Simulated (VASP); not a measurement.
These are r2SCAN meta-GGA, VASP's PBE PAW potentials (set 64) (plane waves; VASP) values and carry that method's errors.

VASP ran on this input.

**POSCAR**
```
TiSe2
1.0
  3.5539806453   0.0000000000   0.0000000000
 -1.7769903226   3.0778375946   0.0000000000
  0.0000000000   0.0000000000   6.2905019086
Ti Se
1 2
Direct
  0.0000000000   0.0000000000   1.0000000000
  0.3333330000   0.6666670000   0.2417862940
  0.6666670000   0.3333330000   0.7582137060
```

**KPOINTS**
```
Automatic mesh
0
Gamma
9 9 5
0 0 0
```

### INCAR
```
! general
SYSTEM =TiSe2
PREC   =Accurate
ENCUT  =480
LREAL  =F
LASPH  =T

! electronic loop
EDIFF  =1E-6
NELM   =100
ALGO   =Normal
LMAXMIX=4
LMIXTAU=T

! smearing
ISMEAR =1
SIGMA  =0.1

! functional
METAGGA=R2SCAN

! ions
IBRION =2
NSW    =60
ISIF   =3
EDIFFG =-0.02

! output
LWAVE  =F
LCHARG =F
```

POTCAR, in this order: Ti_sv Se (PBE.64 set). Program: vasp_std.

The resulting files:

**OSZICAR**
```
       N       E                     dE             d eps       ncg     rms          rms(c)
DAV:   1     0.168297774331E+03    0.16830E+03   -0.11348E+04  1600   0.140E+03
DAV:   2    -0.327374986219E+02   -0.20104E+03   -0.19876E+03  1760   0.365E+02
DAV:   3    -0.532609741669E+02   -0.20523E+02   -0.20001E+02  2600   0.106E+02
DAV:   4    -0.538034284284E+02   -0.54245E+00   -0.54202E+00  2040   0.178E+01
DAV:   5    -0.538315690774E+02   -0.28141E-01   -0.28137E-01  2576   0.318E+00    0.133E+01
DAV:   6    -0.486018774074E+02    0.52297E+01   -0.42377E+01  2088   0.599E+01    0.901E+00
DAV:   7    -0.462642461271E+02    0.23376E+01   -0.21482E+01  2304   0.302E+01    0.484E+00
DAV:   8    -0.447122959908E+02    0.15520E+01   -0.39629E+00  2080   0.149E+01    0.189E+00
DAV:   9    -0.453483085576E+02   -0.63601E+00   -0.87392E-01  1600   0.753E+00    0.132E+00
DAV:  10    -0.454530648829E+02   -0.10476E+00   -0.28307E-01  1680   0.437E+00    0.300E-01
DAV:  11    -0.454820710717E+02   -0.29006E-01   -0.48182E-02  1632   0.237E+00    0.156E-01
DAV:  12    -0.454877011792E+02   -0.56301E-02   -0.12066E-02  1688   0.117E+00    0.723E-02
DAV:  13    -0.454899100695E+02   -0.22089E-02   -0.22274E-03  1728   0.527E-01    0.192E-02
DAV:  14    -0.454899758196E+02   -0.65750E-04   -0.31845E-04  2072   0.229E-01    0.221E-02
DAV:  15    -0.454899860833E+02   -0.10264E-04   -0.19574E-04  1808   0.167E-01    0.949E-03
DAV:  16    -0.454900456312E+02   -0.59548E-04   -0.73282E-05  1696   0.109E-01    0.264E-03
DAV:  17    -0.454900409580E+02    0.46732E-05   -0.97060E-06  1872   0.389E-02    0.295E-03
DAV:  18    -0.454900511236E+02   -0.10166E-04   -0.32038E-06  1768   0.206E-02    0.531E-04
DAV:  19    -0.454900503045E+02    0.81913E-06   -0.22736E-07   968   0.498E-03
   1 F= -.45490050E+02 E0= -.45490115E+02  d E =-.454901E+02
       N       E                     dE             d eps       ncg     rms          rms(c)
DAV:   1    -0.454944831620E+02   -0.44320E-02   -0.11142E-01  1840   0.431E+00    0.592E-01
DAV:   2    -0.454931324214E+02    0.13507E-02   -0.75822E-02  1992   0.246E+00    0.343E-01
DAV:   3    -0.454901508325E+02    0.29816E-02   -0.26630E-02  2136   0.109E+00    0.135E-01
DAV:   4    -0.454899970062E+02    0.15383E-03   -0.23412E-03  1704   0.419E-01    0.377E-02
DAV:   5    -0.454899859190E+02    0.11087E-04   -0.17839E-04  2024   0.121E-01    0.281E-02
DAV:   6    -0.454900203784E+02   -0.34459E-04   -0.20045E-04  1768   0.126E-01    0.920E-03
DAV:   7    -0.454900290002E+02   -0.86218E-05   -0.61393E-05  1800   0.844E-02    0.919E-03
DAV:   8    -0.454900327792E+02   -0.37790E-05   -0.17410E-05  1816   0.419E-02    0.317E-03
DAV:   9    -0.454900277305E+02    0.50487E-05   -0.76635E-06  1608   0.331E-02    0.234E-03
DAV:  10    -0.454900333189E+02   -0.55885E-05   -0.23421E-06  1176   0.174E-02    0.385E-04
DAV:  11    -0.454900326028E+02    0.71612E-06   -0.18698E-07   808   0.457E-03
   2 F= -.45490033E+02 E0= -.45490091E+02  d E =0.177017E-04
       N       E                     dE             d eps       ncg     rms          rms(c)
DAV:   1    -0.454913810888E+02   -0.13478E-02   -0.30080E-02  1848   0.223E+00    0.308E-01
DAV:   2    -0.454909985587E+02    0.38253E-03   -0.20162E-02  1968   0.127E+00    0.172E-01
DAV:   3    -0.454901941615E+02    0.80440E-03   -0.71195E-03  2144   0.564E-01    0.670E-02
DAV:   4    -0.454901522957E+02    0.41866E-04   -0.57243E-04  1656   0.207E-01    0.194E-02
DAV:   5    -0.454901610679E+02   -0.87722E-05   -0.50197E-05  2024   0.637E-02    0.144E-02
DAV:   6    -0.454901742855E+02   -0.13218E-04   -0.56008E-05  1704   0.665E-02    0.457E-03
DAV:   7    -0.454901813107E+02   -0.70252E-05   -0.17612E-05  1784   0.453E-02    0.470E-03
DAV:   8    -0.454901819434E+02   -0.63276E-06   -0.38590E-06  1640   0.200E-02
   3 F= -.45490182E+02 E0= -.45490243E+02  d E =-.131639E-03
```

### OUTCAR
```
------------------------ aborting loop because EDIFF is reached ----------------------------------------
  FORCE on cell =-STRESS in cart. coord.  units (eV):
  Direction    XX          YY          ZZ          XY          YZ          ZX
  --------------------------------------------------------------------------------------
  Total       -0.0136610     -0.0136610      0.0158177     -0.0000000      0.0000000      0.0000000
  in kB       -0.3173874     -0.3173874      0.3674928     -0.0000000      0.0000000      0.0000000
  external PRESSURE =      -0.0890940 kB  Pullay stress =       0.0000000 kB
  volume of cell :       68.96
      direct lattice vectors                 reciprocal lattice vectors
     3.556105461  0.000000000  0.000000000     0.281206508  0.162354650  0.000000000
    -1.778052730  3.079677739  0.000000000    -0.000000000  0.324709299  0.000000000
     0.000000000 -0.000000000  6.296871429    -0.000000000 -0.000000000  0.158809023
 POSITION                                       TOTAL-FORCE (eV/Angst)
 -----------------------------------------------------------------------------------
      0.00000      0.00000      0.00000        -0.000000      0.000000      0.000000
     -0.00000      2.05312      1.52319         0.000000     -0.000000     -0.003980
      1.77805      1.02656      4.77368        -0.000000      0.000000      0.003980
 -----------------------------------------------------------------------------------
    total drift:                               -0.000000      0.000000      0.000000
  FREE ENERGIE OF THE ION-ELECTRON SYSTEM (eV)
  ---------------------------------------------------
  free  energy   TOTEN  =       -45.4901819434 eV

  energy  without entropy=      -45.4903661033  energy(sigma->0) =      -45.49024333

 reached required accuracy - stopping structural energy minimisation
```
(Selected blocks of OUTCAR.)

CONTCAR:
```
TiSe2
   1.00000000000000
     3.5561054606861382    0.0000000000000345    0.0000000000000000
    -1.7780527302930094    3.0796777388304570    0.0000000000000000
     0.0000000000000000   -0.0000000000000000    6.2968714290629269
  Ti              Se
     1     2
Direct
     0.0000000000000000    0.0000000000000000    0.0000000000000000
     0.3333330000000032    0.6666669999999968    0.2418961195963504
     0.6666669999999968    0.3333330000000032    0.7581038804036496
```

The compound is TiSe2 in the 1T layered structure. This run relaxes it. Symmetry was kept, so distortions that lower it aren't found. The start is the result of an earlier pass.
